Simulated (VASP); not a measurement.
OSZICAR of a VASP run on W₂C (space group P-3m1):

OSZICAR:
```
       N       E                     dE             d eps       ncg     rms          rms(c)
DAV:   1     0.293424377476E+03    0.29342E+03   -0.17098E+04  2920   0.155E+03
DAV:   2    -0.281801110152E+02   -0.32160E+03   -0.31256E+03  3092   0.471E+02
DAV:   3    -0.417745074382E+02   -0.13594E+02   -0.12944E+02  3540   0.912E+01
DAV:   4    -0.421319316641E+02   -0.35742E+00   -0.34882E+00  3524   0.133E+01
DAV:   5    -0.421402122689E+02   -0.82806E-02   -0.82715E-02  3544   0.177E+00    0.355E+01
DAV:   6    -0.384889413795E+02    0.36513E+01   -0.23517E+01  3612   0.299E+01    0.114E+01
DAV:   7    -0.382245299049E+02    0.26441E+00   -0.14554E+00  3392   0.861E+00    0.528E+00
DAV:   8    -0.381850923382E+02    0.39438E-01   -0.13865E-01  3308   0.280E+00    0.604E-01
DAV:   9    -0.381805509339E+02    0.45414E-02   -0.24896E-02  3460   0.118E+00    0.188E-01
DAV:  10    -0.381799934116E+02    0.55752E-03   -0.51986E-03  3780   0.592E-01    0.672E-02
DAV:  11    -0.381799320576E+02    0.61354E-04   -0.81228E-04  3300   0.160E-01    0.382E-02
DAV:  12    -0.381799233188E+02    0.87389E-05   -0.57059E-05  3260   0.506E-02    0.786E-03
DAV:  13    -0.381799232635E+02    0.55296E-07   -0.12727E-05  2804   0.178E-02    0.434E-03
DAV:  14    -0.381799230420E+02    0.22142E-06   -0.10807E-06  1764   0.751E-03
   1 F= -.38179923E+02 E0= -.38173331E+02  d E =-.131848E-01
```

Problem. Which electronic solver shows in the log?

Solution. It is blocked Davidson (ALGO = Normal, or the opening steps of other solvers). The INCAR had ALGO = Normal.

Problem. Can the final energy be trusted as converged?

Solution. Self-consistency was reached. It stopped with EDIFF = 1E-6, NELM = 100 (LDA (Ceperley-Alder, Perdew-Zunger), plane waves, VASP's LDA PAW potentials (set 64)).

The structure comes from a computed database's W2C entry; how it stands against other phases isn't given here. The cell was not relaxed at this level. The run is one of a series of settings (GGA removed, POTCAR W_sv C (LDA.64 set) against the base run), some of them coarse on purpose.
